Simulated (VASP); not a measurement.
Calculation: PBEsol GGA, VASP's PBE PAW potentials (set 64) (plane waves; VASP 6.6.1).

VASP ran on this input.

File KPOINTS:
```
Automatic mesh
0
Gamma
5 5 7
0 0 0
```

**POSCAR**
```
GeO2
1
    4.4242313004    -0.0000000000     0.0000000000
   -0.0000000000     4.4242313004     0.0000000000
    0.0000000000     0.0000000000     2.8872588222
Ge O
2 4
Direct
  1.0000000000   1.0000000000   1.0000000000
  0.5000000000   0.5000000000   0.5000000000
  0.3062297070   0.3062297070   0.0000000000
  0.8062297070   0.1937702930   0.5000000000
  0.1937702930   0.8062297070   0.5000000000
  0.6937702930   0.6937702930   0.0000000000
```

INCAR:
```
! general
SYSTEM   =  GeO2
PREC     =  Accurate
ENCUT    =  520
LREAL    =  .False.
LASPH    =  .True.

! electronic loop
EDIFF    =  1E-6
NELM     =  100
ALGO     =  Normal
LMAXMIX  =  4

! smearing
ISMEAR   =  0
SIGMA    =  0.05

! functional
GGA      =  PS

! ions
IBRION   =  2
NSW      =  60
ISIF     =  3
EDIFFG   =  -0.02

! output
LWAVE    =  .False.
LCHARG   =  .False.
```

POTCAR, in this order: Ge_d O (PBE.64 set). Program: vasp_std.

What will the output report for the number of irreducible k-points (NKPTS), number of bands (NBANDS), largest plane-wave count, number of space-group operations, FFT grid (NGX, NGY, NGZ)?

The number of irreducible k-points (NKPTS) is 24. The number of bands (NBANDS) comes out as 31 and the largest plane-wave count is 1543. The number of space-group operations comes out as 16 and the FFT grid (NGX, NGY, NGZ) comes out as 36 × 36 × 24.

The compound is GeO2 in the rutile structure. It was relaxed first. The start is the result of an earlier pass.
